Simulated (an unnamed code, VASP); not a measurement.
# Cross-check of TaN (TaN strained to the junction's net) between VASP and the unnamed code

Wanted: the spread between two codes on one cell, functional and k mesh. The cell is generated by rule, not measured, and may not be a known phase. The structure shown is the end of the unnamed-code relaxation below.

Method: plane waves, with VASP 6.6.1 beside it; PBE, in the unnamed code.

### 1. Starting point

It takes space group I4/mmm (No. 139, tetragonal). The conventional cell has a = 3.097 Å, b = 3.097 Å, c = 4.433 Å, α = 90.00°, β = 90.00°, γ = 90.00°. Nearest to N lie 6 Ta at 2.19 to 2.22 Å. Ta has 6 N at 2.19 to 2.22 Å nearest. Farther neighbours and most contacts between anions are not listed.

### 2. The unnamed code: relaxation, PBE

The unnamed code runs on its default PAW (the set named soft_2) files.

This run makes the geometry at which the two programs are then compared.

input.yaml

```yaml
crystal:
  lattice:
    - [3.097, 0.0, 0.0]
    - [0.0, 3.097, 0.0]
    - [0.0, 0.0, 4.4481264181]
  atoms:
    - { symbol: "N", position: [0.0, 0.0, 0.0] }
    - { symbol: Ta, position: [0.5, 0.5, 0.0] }
    - { symbol: "N", position: [0.5, 0.5, 0.5] }
    - { symbol: Ta, position: [0.0, 0.0, 0.5] }
kpoints:
  mp_grid: { grid: [12, 12, 7] }
scf:
  occupations: { method: fermi_dirac, width: 0.1 }
  max_iter: 150
hamiltonian:
  xc: pbe
relax:
  f_tol: 0.01
  max_steps: 40
  cell: { fix: [a, b, angles] }
```

On the command line:

```sh
> dft run input.yaml --threads 4 --pin off --max-ram 12288MiB --backend cpu --events-out ev --progress --plain --runs-dir out
```

Numbers of over 12 decimals in the logs are rounded to 6 here.

Output:

```text
Engine: dft, aarch64-unknown-linux-gnu
Pseudopotentials: kind: paw
Pseudopotential: N, paw, valence charge 5, recommended cutoff 420 eV (normal), N.paw
Pseudopotential: Ta, paw, valence charge 13, recommended cutoff 420 eV (normal), Ta.paw
Functional definition: PBE
  parameter kappa = 0.804
  parameter beta = 0.066725
  exchange = pbe_x(kappa = kappa, mu = beta*pi^2/3)
  correlation = pbe_c(beta = beta)
Crystal: 4 atoms, lattice volume = 42.664 Å³
Basis set: ecut = 420 eV, 831 PW (Γ), exchange–correlation on 48×48×60 points (8 copies of the dense FFT grid, shifted against one another)
Bands: 22, of which v1, the nominal top of the filled ones, is band 18 counted from 1 (17 counted from 0)
Symmetry: 32 space group operations
Space group: I4/mmm (ITA 139), of the structure as read, at distance tolerance 3.5e-5 Å
k-points: 112 of 1008
Non-local potential: N, projectors of the file, l = 0: 2, l = 1: 2, l = 2: 1
Non-local potential: Ta, projectors of the file, l = 0: 3, l = 1: 2, l = 2: 2, l = 3: 1
PAW form: soft (Blöchl's): semilocal exchange-correlation on the pseudo side does not see the compensation charge
PAW one-centre angular grid: N, 110 points (default); XC on 64 Gauss nodes
PAW one-centre angular grid: Ta, 590 points (default); XC on 64 Gauss nodes
Initial density: superposition of atomic densities (neutral atoms: chi_scale 0, normalization atom), corrected by the library's trained network
Initial wavefunctions: pseudopotential atomic-orbital guess
Functional: x = pbe(κ = 0.804, μ = 0.219515), c = pbe(β = 0.066725)
SCF iter   1: F=—  HF=-20635.851614 eV  |F-HF|=—  |Δ(HF+E_count)|=         —  Δρ=2.08e-3  dr2=1.25e-3  ethr=1.77e-3  ⟨swp⟩=5.4  Hψ=23390  notcnv=0  defer=4
automatic band count: the SCF goes on with 26 bands, as 22 were too few: the levels above may hold too much charge
preconditioner: auto → Kerker (q_TF=auto, 2.652 Å⁻¹)  [metal: Δε(μ)=0.020 eV  Ē_g=11.010 eV  σ=0.100 eV  W_gap=0.05  n_scr=14 (ndim 8)  ℏωp=25.4 eV  f_vac=0.000  D(μ)=1.73/eV (n_scr^D=14)]
SCF iter   2: F=—  HF=-20635.851404 eV  |F-HF|=—  |Δ(HF+E_count)|=   2.10e-4  Δρ=1.08e-3  dr2=2.91e-4  ethr=3.46e-6  ⟨swp⟩=2.2  Hψ=4940  notcnv=0
SCF iter   3: F=—  HF=-20635.851595 eV  |F-HF|=—  |Δ(HF+E_count)|=   1.91e-4  Δρ=1.90e-4  dr2=1.12e-5  ethr=8.08e-7  ⟨swp⟩=2.2  Hψ=4024  notcnv=0
SCF iter   4: F=—  HF=-20635.851773 eV  |F-HF|=—  |Δ(HF+E_count)|=   1.78e-4  Δρ=6.18e-5  dr2=8.29e-7  ethr=3.12e-8  ⟨swp⟩=2.1  Hψ=4370  notcnv=0
iter 5 did not close the SCF: its close was put off for the readings that it lacked (scf_convergence_deferred on its scf_iter line)
SCF iter   5: F=-20635.851773 eV  HF=-20635.851773 eV  |F-HF|=6.31e-9  |Δ(HF+E_count)|=   5.66e-8  Δρ=6.59e-6  dr2=8.62e-9  ethr=2.30e-9  ⟨swp⟩=2.1  Hψ=4918  notcnv=0
SCF iter   6: F=-20635.851773 eV  HF=-20635.851773 eV  |F-HF|=2.26e-10  |Δ(HF+E_count)|=   7.16e-9  Δρ=1.59e-6  dr2=5.97e-10  ethr=2.39e-11  ⟨swp⟩=2.0  Hψ=8425  notcnv=0
SCF 1 converged in 6 iterations: F = -20635.851773 eV  dr2 = 5.97e-10
  greatest PAW one-centre occupation: 0.999 electrons in one spin orbital (limit 2), on the Ta atom at site 3 (counted from 0), in its partial waves of l = 0
relax step   1: F+E_penalty+E_count = -20635.85177316 eV  Δ(F+E_penalty+E_count) = +0.000e0 eV  max|allowed force component| = 2.761e-29 eV/Å  Δτ_max = 0.0000 Å  P = +3.631 GPa  Ω = 42.664 Å³  fix = [a, b, alpha, beta, gamma]  reactions: a +6.639, b +6.639 GPa  (6 SCF iters, dr2 threshold 1.00e-7 eV, accepted)
[...]
relax step   2: F+E_penalty+E_count = -20635.85336340 eV  Δ(F+E_penalty+E_count) = -1.590e-3 eV  max|allowed force component| = 4.031e-29 eV/Å  Δτ_max = 0.0000 Å  P = +4.841 GPa  Ω = 42.507 Å³  energy of the carried Pulay correction = +4.875e-4 eV  fix = [a, b, alpha, beta, gamma]  reactions: a +7.180, b +7.180 GPa  (6 SCF iters, dr2 threshold 4.00e-7 eV, accepted)
[...]
relax step   3: F+E_penalty+E_count = -20635.85333713 eV  Δ(F+E_penalty+E_count) = +2.627e-5 eV  max|allowed force component| = 7.087e-30 eV/Å  Δτ_max = 0.0000 Å  P = +4.762 GPa  Ω = 42.517 Å³  energy of the carried Pulay correction = +4.563e-4 eV  fix = [a, b, alpha, beta, gamma]  reactions: a +7.146, b +7.146 GPa  (6 SCF iters, dr2 threshold 6.63e-8 eV, accepted)
[...]
relax step   4: F+E_penalty+E_count = -20635.85296716 eV  Δ(F+E_penalty+E_count) = +3.700e-4 eV  max|allowed force component| = 7.174e-30 eV/Å  Δτ_max = 0.0000 Å  P = +4.747 GPa  Ω = 42.517 Å³  fix = [a, b, alpha, beta, gamma]  reactions: a +7.136, b +7.136 GPa  stress off target by 3.18e-2 GPa on what of the cell is left free  SCF on the basis re-selected at this cell (its energy is not comparable with the rows above)  (9 SCF iters)
basis re-selected at this cell: Δ(F+E_penalty+E_count) = +3.700e-4 eV, ΔP = -0.016 GPa vs the last step (what re-selecting the basis moved, of the pressure what is left beyond the Pulay correction that the steps carried, after the strain that the cell walked since its last selection, with what the two solves' SCF thresholds leave and, on support functions, any second-order correction that the steps lacked; it is no m [...]
SCF converged after 9 iterations
Free energy (F): -20635.852967 eV
Harris-Foulkes:  -20635.852967 eV  (|F-HF|=3.64e-12)
Internal energy: -20635.797877 eV  (E = F + TS)
E sigma→0 (E₀):  -20635.825422 eV
Entropy (-TS):   -0.055090 eV (-13.773 meV/atom)
Fermi energy:    21.695085 eV
--- Per-component energies (eV) ---
  E_band       = -88.066044
  E_kinetic    = 1002.921359
  E_local      = -1166.361329  (includes V_loc(G=0)·N_el)
  E_nonlocal   = 120.058700
  E_hartree    = 393.275631
  E_xc         = -560.530468
  E_vxc        = -565.666659  (∫ρ·V_xc dr)
  E_paw        = -17048.778218  (= ΣΔE_a)
  E_vpaw       = -265.569800  (= ΣTr[D̂ρ^β])
  E_aug_tail   = 0.000422  (compensation charges beyond the density's cutoff)
  E_ewald      = -3376.383974
  E_smearing   = -0.055090  (= −TS)
  E_closure    = 0.000000  (closes the sum)
  Σ components = -20635.852967   (vs F -20635.852967, Δ=0.00e0)
--- Forces (eV/Å), atoms counted from 1 ---
  atom   1  N     -0.00000000    -0.00000000     0.00000000
  atom   2  Ta     0.00000000     0.00000000     0.00000000
  atom   3  N     -0.00000000    -0.00000000     0.00000000
  atom   4  Ta    -0.00000000     0.00000000    -0.00000000
  max |Σ_I F_I| component: 7.59e-30 eV/Å
--- Stress (GPa, compression-positive) ---
        7.135684       0.000000       0.000000
       -0.000000       7.135684       0.000000
        0.000000       0.000000      -0.031754
  P = ⅓ Tr σ = 4.7465 GPa (47.465 kbar)
--- Relaxed structure (3 steps of the walk, 3 accepted, 1 SCFs on fresh bases) ---
  F+E_penalty+E_count = -20635.85296716 eV   max|allowed force component| = 7.174e-30 eV/Å   (the final SCF, on the basis selected at the relaxed cell)
  cell:  # Å, volume = 42.5169 Å³
    - [3.097, 0.0, 0.0]
    - [0.0, 3.097, 0.0]
    - [0.0, 0.0, 4.432812]
  atoms:
    - { symbol: N, position: [0, 0, 0] }
    - { symbol: Ta, position: [0.5, 0.5, 0] }
    - { symbol: N, position: [0.5, 0.5, 0.5] }
    - { symbol: Ta, position: [0, 0, 0.5] }
```

The job ended after 6.7 s (4 threads of Arm Neoverse V1, shared host; peak memory 0.41 GiB).

### 3. VASP: single point, PBE

The same cell, functional, mesh and smearing now go to VASP, with its own data sets.

Lines of VASP's logs that name or quote its potential files are left out.

INCAR

```
SYSTEM = TaN
PREC = Accurate
ENCUT = 600
EDIFF = 1E-06
NELM = 120
ISMEAR = -1
SIGMA = 0.1
LREAL = .FALSE.
ALGO = Normal
GGA = PE
NBANDS = 22
LASPH = .TRUE.
LORBIT = 11
LWAVE = .FALSE.
LCHARG = .FALSE.
ISIF = 2
GGA_COMPAT = .FALSE.
```

POSCAR

```
TaN
1.0
    3.0970000000      0.0000000000      0.0000000000
    0.0000000000      3.0970000000      0.0000000000
    0.0000000000      0.0000000000      4.4328123110
N Ta
2 2
Direct
    0.0000000000      0.0000000000      0.0000000000
    0.5000000000      0.5000000000      0.5000000000
    0.5000000000      0.5000000000      0.0000000000
    0.0000000000      0.0000000000      0.5000000000
```

KPOINTS

```
Automatic mesh
0
Gamma
12 12 7
0 0 0
```

The projector-augmented-wave data sets are N and Ta_pv (PBE family, release 64).

On the command line:

```sh
> mpirun -np 1 vasp_std
```

Output:

```text
[banner, memory and clock lines left out]
running    1 mpi-ranks, on    1 nodes
 distrk:  each k-point on    1 cores,    1 groups
 distr:  one band on    1 cores,    1 groups

 POSCAR found type information on POSCAR N Ta
 POSCAR found :  2 types and       4 ions
 LDA part: xc-table for (Slater+PW92), standard interpolation
 POSCAR, INCAR and KPOINTS ok, starting setup
 FFT: planning ... GRIDC
 FFT: planning ... GRID_SOFT
 FFT: planning ... GRID
 WAVECAR not read
 entering main loop
       N       E                     dE             d eps       ncg     rms          rms(c)
DAV:   1     0.281177649532E+03    0.28118E+03   -0.19396E+04  4928   0.173E+03
DAV:   2    -0.344993625650E+02   -0.31568E+03   -0.30200E+03  5778   0.466E+02
DAV:   3    -0.494506431883E+02   -0.14951E+02   -0.14534E+02  6250   0.934E+01
DAV:   4    -0.497246897134E+02   -0.27405E+00   -0.27015E+00  5998   0.121E+01
DAV:   5    -0.497304949398E+02   -0.58052E-02   -0.57996E-02  6240   0.136E+00    0.341E+01
DAV:   6    -0.438656801803E+02    0.58648E+01   -0.29710E+01  5880   0.370E+01    0.149E+01
DAV:   7    -0.437239970863E+02    0.14168E+00   -0.13356E+00  5822   0.773E+00    0.874E+00
DAV:   8    -0.436811400179E+02    0.42857E-01   -0.22273E-01  5858   0.351E+00    0.849E-01
DAV:   9    -0.436726013725E+02    0.85386E-02   -0.40329E-02  5992   0.115E+00    0.224E-01
DAV:  10    -0.436725799917E+02    0.21381E-04   -0.35698E-03  6148   0.526E-01    0.883E-02
DAV:  11    -0.436724341610E+02    0.14583E-03   -0.43784E-04  6144   0.155E-01    0.196E-02
DAV:  12    -0.436724329084E+02    0.12525E-05   -0.55785E-05  6142   0.499E-02    0.578E-03
DAV:  13    -0.436724320217E+02    0.88668E-06   -0.23867E-06  5064   0.105E-02
   1 F= -.43672432E+02 E0= -.43644880E+02  d E =-.551041E-01
```

From OUTCAR (step 3):

```text
ion  position               nearest neighbor table
   1  0.000  0.000  0.000-   3 2.19   3 2.19   3 2.19   3 2.19   4 2.22   4 2.22
   2  0.500  0.500  0.500-   4 2.19   4 2.19   4 2.19   4 2.19   3 2.22   3 2.22
   3  0.500  0.500  0.000-   1 2.19   1 2.19   1 2.19   1 2.19   2 2.22   2 2.22   4 3.12   4 3.12
                             4 3.12   4 3.12   4 3.12   4 3.12   4 3.12   4 3.12
   4  0.000  0.000  0.500-   2 2.19   2 2.19   2 2.19   2 2.19   1 2.22   1 2.22   3 3.12   3 3.12
                             3 3.12   3 3.12   3 3.12   3 3.12   3 3.12   3 3.12

  LATTYP: Found a simple tetragonal cell.
 ALAT       =     3.0970000000
 C/A-ratio  =     1.4313246080

 Subroutine GETGRP returns: Found 16 space group operations
 (whereof 16 operations were pure point group operations)

The static configuration has the point symmetry D_4h.

 Found    112 irreducible k-points:

   k-points           NKPTS =    112   k-points in BZ     NKDIM =    112   number of bands    NBANDS=     22

   dimension x,y,z NGX =    28 NGY =   28 NGZ =   36
   dimension x,y,z NGXF=    56 NGYF=   56 NGZF=   72

   ENCUT  =  600.0 eV  44.10 Ry    6.64 a.u.   6.19  6.19  8.85*2*pi/ulx,y,z

   NELECT =      32.0000    total number of electrons

 k-points in reciprocal lattice and weights: Automatic mesh
   0.00000000  0.00000000  0.00000000       0.001
   0.08333333  0.00000000  0.00000000       0.004
   0.16666667  0.00000000  0.00000000       0.004
   0.25000000  0.00000000  0.00000000       0.004
   0.33333333  0.00000000  0.00000000       0.004
   0.41666667  0.00000000  0.00000000       0.004
   0.50000000  0.00000000  0.00000000       0.002
   0.08333333  0.08333333  0.00000000       0.004
   0.16666667  0.08333333  0.00000000       0.008
[...]
0.50000000  0.41666667  0.42857143       0.008
   0.50000000  0.50000000  0.42857143       0.002

 average (electrostatic) potential at core
       1 -61.2505       2 -61.2505       3 -34.8218       4 -34.8218

 E-fermi :   9.5294

 k-point     1 :       0.0000    0.0000    0.0000
  band No.  band energies     occupation
    ...
     15       5.7364      2.00000
     16       7.3493      2.00000
     17       7.4929      2.00000
     18       7.4929      2.00000
     19       9.4971      1.16023
     20       9.6999      0.30768
     21      11.1055      0.00000
     22      11.6642      0.00000

 k-point     2 :       0.0833    0.0000    0.0000
  band No.  band energies     occupation
    ...
     14       5.3790      2.00000
     15       5.4132      2.00000
     16       7.5710      2.00000
     17       7.6875      2.00000
     18       7.7367      2.00000
     19       9.6680      0.40019
     20      10.3397      0.00060
     21      11.5201      0.00000
     22      12.1041      0.00000

 k-point     3 :       0.1667    0.0000    0.0000
  band No.  band energies     occupation
    ...
     14       4.8255      2.00000
     15       6.2222      2.00000
     16       7.8027      2.00000
     17       8.0956      2.00000
     18       8.4859      1.99994
     19       9.9982      0.01824
     20      11.7491      0.00000
     21      12.5785      0.00000
     22      12.5838      0.00000

  Total        2.0902836      2.0902836      0.1827219      0.0000000      0.0000000      0.0000000
  in kB       78.7687642     78.7687642      6.8855635      0.0000000      0.0000000      0.0000000
  external PRESSURE =      54.8076973 kB  Pullay stress =       0.0000000 kB

  energy-cutoff  :      600.00
  volume of cell :       42.52
      direct lattice vectors                 reciprocal lattice vectors
     3.097000000  0.000000000  0.000000000     0.322893122  0.000000000  0.000000000
     0.000000000  3.097000000  0.000000000     0.000000000  0.322893122  0.000000000
     0.000000000  0.000000000  4.432812311     0.000000000  0.000000000  0.225590422

 POSITION                                       TOTAL-FORCE (eV/Angst)
 -----------------------------------------------------------------------------------
      0.00000      0.00000      0.00000        -0.000000     -0.000000      0.000000
      1.54850      1.54850      2.21641        -0.000000     -0.000000      0.000000
      1.54850      1.54850      0.00000         0.000000      0.000000     -0.000000
      0.00000      0.00000      2.21641        -0.000000     -0.000000     -0.000000
 -----------------------------------------------------------------------------------
    total drift:                                0.000000      0.000000      0.000000

  FREE ENERGIE OF THE ION-ELECTRON SYSTEM (eV)
  ---------------------------------------------------
  free  energy   TOTEN  =       -43.6724320217 eV

  energy  without entropy=      -43.6173279359  energy(sigma->0) =      -43.64487998

 total charge
# of ion       s       p       d       tot
------------------------------------------
    1        1.227   2.533   0.000   3.760
    2        1.227   2.533   0.000   3.760
    3        0.273   6.221   2.451   8.946
    4        0.273   6.221   2.451   8.946
--------------------------------------------------
tot          3.000  17.508   4.902  25.410

[... 3 further parts left out ...]
```

The run ends at a pressure of 5.48 GPa.

### 4. Side by side

Known differences besides the potentials themselves: the data sets hold 36 valence electrons in the unnamed code (on its default PAW (the set named soft_2) files) and 32 in VASP; the cutoff is 420 eV in the unnamed code and 600 eV in VASP; the unnamed code's pressure holds a Pulay correction, VASP's none. Total energies have different zeros and are not compared.

Compared:

| quantity | unnamed code | VASP | difference |
| --- | --- | --- | --- |
| pressure (GPa) | 4.75 | 5.48 | -0.73 |

### 5. Summary of results

```yaml
difference_in_pressure_single_point_pbe: -0.73 GPa
```

In words: The difference in pressure is -0.73 GPa (single point, PBE), within the 1 GPa picked in this series as the mark of a large difference. The data sets hold unlike numbers of valence electrons (36 in the unnamed code and 32 in VASP), so part of the differences may come from the potentials. How closely two codes agree says nothing of how well the functional describes the real material.

[Lines on the potential files, build, host, timing and source positions are cut from VASP's logs without a mark.]

[Logs are printed without paths, hosts, clocks, repeated set-up lines and the standing remarks that a program may print on its own settings, such as how far it seeks lower states.]

[Hosts, paths, dates, database ids (printed as entryN), source tags and the programs' standing remarks are cut or masked in the printed files.]

[VASP runs that did not converge can be left out without a line of their own.]
